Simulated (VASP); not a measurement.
All values below come from LDA (Ceperley-Alder, Perdew-Zunger), VASP's LDA PAW potentials (set 64) (plane waves; VASP 6.6.1).

Input for VASP

**POSCAR**
```
LiC
1
   -1.7515545079     2.3699067143     2.5951306649
    1.7515545079    -2.3699067143     2.5951306649
    1.7515545079     2.3699067143    -2.5951306649
Li C
2 2
Direct
  0.7390739528   0.2390739528   0.5000000000
  0.2609260472   0.7609260472   0.5000000000
  0.8680730625   0.0000000000   0.8680730625
  0.1319269375   1.0000000000   0.1319269375
```

### INCAR
```
SYSTEM  =  LiC
PREC  =  Accurate; ENCUT  =  520; LREAL  =  F
LASPH  =  T
EDIFF  =  1E-6; NELM  =  100; ALGO  =  Normal
ISMEAR  =  0; SIGMA  =  0.05
IBRION  =  2; NSW  =  60; ISIF  =  3
EDIFFG  =  -0.02
LWAVE  =  F; LCHARG  =  F
```

File KPOINTS:
```
Automatic mesh
0
Gamma
  7 7 7
0 0 0
```

POTCAR, in this order: Li_sv C (LDA.64 set). Program: vasp_std.

Output

**OUTCAR**
```
 ion  position               nearest neighbor table
   1  0.739  0.239  0.500-   3 2.14   4 2.14   4 2.30   4 2.30   3 2.30   3 2.30   2 2.48
   2  0.261  0.761  0.500-   3 2.14   4 2.14   3 2.30   4 2.30   4 2.30   3 2.30   1 2.48
   3  0.868  0.000  0.868-   4 1.25   1 2.14   2 2.14   2 2.30   1 2.30   1 2.30   2 2.30
   4  0.132  0.000  0.132-   3 1.25   2 2.14   1 2.14   2 2.30   1 2.30   2 2.30   1 2.30
  LATTYP: Found a body centered orthorhombic cell.
 ALAT       =     3.5031090158
 B/A-ratio  =     1.3530305244
 C/A-ratio  =     1.4816157038
 Subroutine PRICEL returns:
 Original cell was already a primitive cell.
 Subroutine GETGRP returns: Found  8 space group operations
The static configuration has the point symmetry D_2h.
The dynamic configuration has the point symmetry D_2h.
 Subroutine INISYM returns: Found  8 space group operations
 Subroutine IBZKPT returns following result:
 Found     64 irreducible k-points:

 Following reciprocal coordinates:
            Coordinates               Weight
  0.000000  0.000000  0.000000      1.000000
  0.142857  0.000000  0.000000      4.000000
  0.285714  0.000000  0.000000      4.000000
  0.428571 -0.000000  0.000000      4.000000
  0.000000  0.142857 -0.000000      4.000000
  0.142857  0.142857  0.000000      8.000000
  0.285714  0.142857  0.000000      8.000000
  0.428571  0.142857  0.000000      8.000000
 -0.428571  0.142857  0.000000      8.000000
 -0.285714  0.142857 -0.000000      8.000000
 -0.142857  0.142857 -0.000000      4.000000
  0.000000  0.285714  0.000000      4.000000
  0.142857  0.285714  0.000000      8.000000
  0.285714  0.285714  0.000000      8.000000
  0.428571  0.285714  0.000000      8.000000
 -0.428571  0.285714 -0.000000      8.000000
 -0.285714  0.285714  0.000000      4.000000
 -0.142857  0.285714  0.000000      8.000000
  0.000000  0.428571  0.000000      4.000000
  0.142857  0.428571  0.000000      8.000000
  0.285714  0.428571  0.000000      8.000000
  0.428571  0.428571  0.000000      8.000000
 -0.428571  0.428571 -0.000000      4.000000
 -0.285714  0.428571 -0.000000      8.000000
 -0.142857  0.428571 -0.000000      8.000000
  0.142857  0.142857  0.142857      8.000000
  0.285714  0.142857  0.142857      8.000000
 -0.142857  0.142857  0.142857      2.000000
  0.142857  0.285714  0.142857      8.000000
  0.285714  0.285714  0.142857      8.000000
  0.428571  0.285714  0.142857      8.000000
 -0.285714  0.285714  0.142857      4.000000
 -0.142857  0.285714  0.142857      4.000000
 -0.428571  0.428571  0.142857      4.000000
 -0.285714  0.428571  0.142857      8.000000
 -0.142857  0.428571  0.142857      4.000000
  0.428571 -0.428571  0.142857      4.000000
 -0.428571 -0.428571  0.142857      8.000000
 -0.285714 -0.428571  0.142857      8.000000
 -0.142857 -0.428571  0.142857      4.000000
   k-points           NKPTS =     64   k-points in BZ     NKDIM =     64   number of bands    NBANDS=     11
   number of dos      NEDOS =    301   number of ions     NIONS =      4
   total plane-waves  NPLWV =  27000
   dimension x,y,z NGX =    30 NGY =   30 NGZ =   30
   dimension x,y,z NGXF=    60 NGYF=   60 NGZF=   60
   ions per type =               2   2
   PREC   = accura    normal or accurate (medium, high low for compatibility)
   ISTART =      0    job   : 0-new  1-cont  2-samecut
   ICHARG =      2    charge: 1-file 2-atom 10-const
   ISPIN  =      1    spin polarized calculation?
   LNONCOLLINEAR =      F non collinear calculations
   LSORBIT =      F    spin-orbit coupling
   INIWAV =      1    electr: 0-lowe 1-rand  2-diag
   ENCUT  =  520.0 eV  38.22 Ry    6.18 a.u.   7.30  7.30  7.30*2*pi/ulx,y,z
   NELM   =    100;   NELMIN=  2; NELMDL= -5     # of ELM steps
...
```

### OSZICAR
```
       N       E                     dE             d eps       ncg     rms          rms(c)
DAV:   1     0.384163379386E+02    0.38416E+02   -0.64871E+03  1408   0.126E+03
DAV:   2    -0.201078893431E+02   -0.58524E+02   -0.55699E+02  1826   0.232E+02
DAV:   3    -0.264384558057E+02   -0.63306E+01   -0.63094E+01  2382   0.603E+01
DAV:   4    -0.267648321172E+02   -0.32638E+00   -0.32611E+00  2031   0.134E+01
DAV:   5    -0.267708335304E+02   -0.60014E-02   -0.60011E-02  2050   0.187E+00    0.804E+00
DAV:   6    -0.243630086020E+02    0.24078E+01   -0.45491E+00  1429   0.131E+01    0.361E+00
DAV:   7    -0.241343670921E+02    0.22864E+00   -0.15074E+00  2022   0.763E+00    0.170E+00
DAV:   8    -0.241319764721E+02    0.23906E-02   -0.17508E-01  1617   0.306E+00    0.416E-01
DAV:   9    -0.241248338637E+02    0.71426E-02   -0.34080E-02  1651   0.116E+00    0.139E-01
DAV:  10    -0.241250863056E+02   -0.25244E-03   -0.19275E-03  1888   0.347E-01    0.351E-02
DAV:  11    -0.241250905491E+02   -0.42435E-05   -0.11198E-04  1872   0.825E-02    0.131E-02
DAV:  12    -0.241250902354E+02    0.31371E-06   -0.85282E-06  1824   0.249E-02
   1 F= -.24125090E+02 E0= -.24125090E+02  d E =-.241251E+02
       N       E                     dE             d eps       ncg     rms          rms(c)
DAV:   1    -0.241245883016E+02    0.50225E-03   -0.30557E-02  1432   0.156E+00    0.839E-02
DAV:   2    -0.241244638939E+02    0.12441E-03   -0.46681E-04  1721   0.198E-01    0.400E-02
DAV:   3    -0.241244375676E+02    0.26326E-04   -0.18481E-04  1719   0.980E-02    0.134E-02
DAV:   4    -0.241244363992E+02    0.11683E-05   -0.13161E-05  1750   0.275E-02    0.712E-03
DAV:   5    -0.241244361546E+02    0.24456E-06   -0.76356E-07   997   0.780E-03
   2 F= -.24124436E+02 E0= -.24124436E+02  d E =0.654081E-03
       N       E                     dE             d eps       ncg     rms          rms(c)
DAV:   1    -0.241252219572E+02   -0.78556E-03   -0.23668E-02  1414   0.137E+00    0.732E-02
DAV:   2    -0.241251246861E+02    0.97271E-04   -0.36263E-04  1699   0.173E-01    0.350E-02
DAV:   3    -0.241251044003E+02    0.20286E-04   -0.13983E-04  1674   0.855E-02    0.118E-02
DAV:   4    -0.241251035693E+02    0.83100E-06   -0.98254E-06  1731   0.237E-02
   3 F= -.24125104E+02 E0= -.24125104E+02  d E =-.133339E-04
```

### OUTCAR
```
------------------------ aborting loop because EDIFF is reached ----------------------------------------
  FORCE on cell =-STRESS in cart. coord.  units (eV):
  Direction    XX          YY          ZZ          XY          YZ          ZX
  --------------------------------------------------------------------------------------
  Total       -0.0039232      0.0220062      0.0068496      0.0000000      0.0000000      0.0000000
  in kB       -0.1458819      0.8182887      0.2546967      0.0000000      0.0000000      0.0000000
  external PRESSURE =       0.3090345 kB  Pullay stress =       0.0000000 kB
  volume of cell :       43.09
      direct lattice vectors                 reciprocal lattice vectors
    -1.751530912  2.369801002  2.595135552     0.000000000  0.210988180  0.192668163
     1.751530912 -2.369801002  2.595135552     0.285464559  0.000000000  0.192668163
     1.751530912  2.369801002 -2.595135552     0.285464559  0.210988180  0.000000000
  FREE ENERGIE OF THE ION-ELECTRON SYSTEM (eV)
  ---------------------------------------------------
  free  energy   TOTEN  =       -24.1251035693 eV

  energy  without entropy=      -24.1251035693  energy(sigma->0) =      -24.12510357

 reached required accuracy - stopping structural energy minimisation
```
(Selected blocks of OUTCAR.)

CONTCAR:
```
LiC
   1.00000000000000
    -1.7515309124347509    2.3698010017550750    2.5951355517189132
     1.7515309124347509   -2.3698010017550750    2.5951355517189132
     1.7515309124347509    2.3698010017550750   -2.5951355517189132
  Li              C
     2     2
Direct
     0.7390656120957325    0.2390656120957325    0.5000000000000000
     0.2609343879042674    0.7609343879042675    0.5000000000000000
     0.8681251591932042    0.0000000000000000    0.8681251591932042
     0.1318748408067958    0.0000000000000000    0.1318748408067958
```

OUTCAR:
```
 val. band max:        0.1169684445   @ k =   0.2857   0.2857   0.1429

 cond. band min:       3.2214244854   @ k =   0.0000   0.0000   0.0000


 Fermi energy:         0.3893271890

 k-point     1 :       0.0000    0.0000    0.0000
  band No.  band energies     occupation
      1     -41.8024      2.00000
      2     -41.7321      2.00000
      3     -12.0332      2.00000
      4      -1.8126      2.00000
      5      -1.7559      2.00000
      6      -0.1992      2.00000
      7      -0.0787      2.00000
      8       3.2214      0.00000
      9       6.6954      0.00000
     10       8.2604      0.00000
     11      10.2562      0.00000

 k-point     2 :       0.1429    0.0000    0.0000
  band No.  band energies     occupation
      1     -41.7989      2.00000
      2     -41.7352      2.00000
      3     -11.9962      2.00000
      4      -2.6232      2.00000
      5      -1.1577      2.00000
      6      -0.3281      2.00000
      7      -0.1642      2.00000
      8       3.7715      0.00000
      9       6.6655      0.00000
     10       8.4076      0.00000
     11       9.9569      0.00000

 k-point     3 :       0.2857    0.0000    0.0000
  band No.  band energies     occupation
      1     -41.7895      2.00000
      2     -41.7438      2.00000
      3     -11.9092      2.00000
      4      -3.4482      2.00000
      5      -0.7893      2.00000
      6      -0.4689      2.00000
      7      -0.3437      2.00000
      8       4.8694      0.00000
      9       6.5308      0.00000
     10       8.7073      0.00000
     11       9.5370      0.00000

 k-point     4 :       0.4286   -0.0000    0.0000
  band No.  band energies     occupation
      1     -41.7775      2.00000
      2     -41.7551      2.00000
      3     -11.8356      2.00000
      4      -3.9527      2.00000
      5      -0.7398      2.00000
      6      -0.4770      2.00000
      7      -0.3941      2.00000
      8       5.6805      0.00000
      9       6.3885      0.00000
...
```

The structure comes from a computed database's LiC entry (Immm); how it stands against other phases isn't given here. This run relaxes it. Symmetry was kept, so distortions that lower it aren't found. The start is the result of an earlier pass.
